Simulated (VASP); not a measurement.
Level of theory: PBEsol GGA, VASP's PBE PAW potentials (set 64) (plane waves; VASP).

A VASP calculation is set up with these files.

File POSCAR:
```
Al2O3
1.0
  1.5080152786   0.8706527609   5.7787999839
 -1.5080152786   0.8706527609   5.7787999839
  0.0000000000  -1.7413065288   5.7787999843
Al O
2 3
Cartesian
 -0.0000000000  -0.0000008127  13.9910215861
  0.0000000000  -0.0000003089   5.3176737932
 -0.0000000000  -0.0000009786  16.8475889440
 -0.0000000000  -0.0000004208   7.2437452933
  0.0000000000  -0.0000001949   3.3559463338
```

**INCAR**
```
ALGO=Normal
EDIFF=1E-6
EDIFFG=-0.02
ENCUT=520
GGA=PS
IBRION=2
ISIF=3
ISMEAR=0
LASPH=.TRUE.
LCHARG=.FALSE.
LREAL=.FALSE.
LWAVE=.FALSE.
NELM=100
NSW=60
PREC=Accurate
SIGMA=0.05
SYSTEM=Al2O3
```

### KPOINTS
```
kpoints
0
gamma
  8 8 8
0 0 0
```

POTCAR, in this order: Al O (PBE.64 set). Program: vasp_std.

Q: Predict the energy per atom (σ→0) and band gap (on the k-mesh).

A: 
```yaml
energy per atom (σ→0): -7.758 eV/atom
band gap (on the k-mesh): 4.07 eV
```

### OSZICAR
```
...
   1 F= -.38788637E+02 E0= -.38788637E+02  d E =-.387886E+02
       N       E                     dE             d eps       ncg     rms          rms(c)
DAV:   1    -0.387887790446E+02   -0.14200E-03   -0.17591E-02  2104   0.122E+00    0.593E-02
DAV:   2    -0.387887422381E+02    0.36806E-04   -0.19273E-04  3072   0.135E-01    0.340E-02
DAV:   3    -0.387887194245E+02    0.22814E-04   -0.53039E-05  2936   0.782E-02    0.900E-03
DAV:   4    -0.387887179763E+02    0.14483E-05   -0.76458E-06  2616   0.285E-02    0.409E-03
DAV:   5    -0.387887178109E+02    0.16539E-06   -0.30216E-06  2360   0.163E-02
   2 F= -.38788718E+02 E0= -.38788718E+02  d E =-.813037E-04
```

The structure comes from a computed database's Al2O3 entry (R3m); how it stands against other phases isn't given here. This run relaxes it. Symmetry was kept, so distortions that lower it aren't found. The start is the result of an earlier pass.
